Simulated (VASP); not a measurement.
VASP runs on CaSe share one base input (PBE GGA, plane waves, VASP's PBE PAW potentials (set 64)) and change the settings named in each case.

**INCAR**
```
SYSTEM = CaSe
PREC = Accurate
ENCUT = 300
EDIFF = 1E-6
NELM = 100
ALGO = Normal
LREAL = .FALSE.
LASPH = .TRUE.
ISMEAR = -1
SIGMA = 0.05
GGA = PE
LMAXMIX = 4
LWAVE = .FALSE.
LCHARG = .FALSE.
ISIF = 2
```

POSCAR:
```
CaSe
4.5310560
  1.0000000000   0.0000000000   0.0000000000
 -0.5000000000   0.8660254916   0.0000000000
  0.0000000000   0.0000000000   3.0897874579
Ca Se
1 1
direct
  0.6666670000   0.3333330000   0.5000000000
  0.3333330000   0.6666670000   0.5000000000
```

KPOINTS:
```
Automatic mesh
0
Gamma
7 7 1
0 0 0
```

POTCAR, in this order: Ca_sv Se (PBE.64 set). Program: vasp_std.

| change | E(σ→0) (eV/atom) |
|---|---|
| base run | -4.0319 |
| GGA = PS | -4.2578 |
| GGA_COMPAT = .FALSE., LNONCOLLINEAR = .TRUE., LSORBIT = .TRUE., MAGMOM = 0.0 0.0 0.0 0.0 0.0 0.0, program vasp_ncl | … |
| KPOINTS 3×3×1 Γ-centred mesh | … |

Task: Fill in the missing entries.

Result: 
- KPOINTS 3×3×1 Γ-centred mesh, E(σ→0) (eV/atom): -4.0324
- GGA_COMPAT = .FALSE., LNONCOLLINEAR = .TRUE., LSORBIT = .TRUE., MAGMOM = 0.0 0.0 0.0 0.0 0.0 0.0, program vasp_ncl, E(σ→0) (eV/atom): -4.0423

Energies of different potentials or functionals have different zeros.  The cell holds a wide vacuum, so values per volume refer to the whole cell.

The cell is a sheet with vacuum, built from a generated structure.
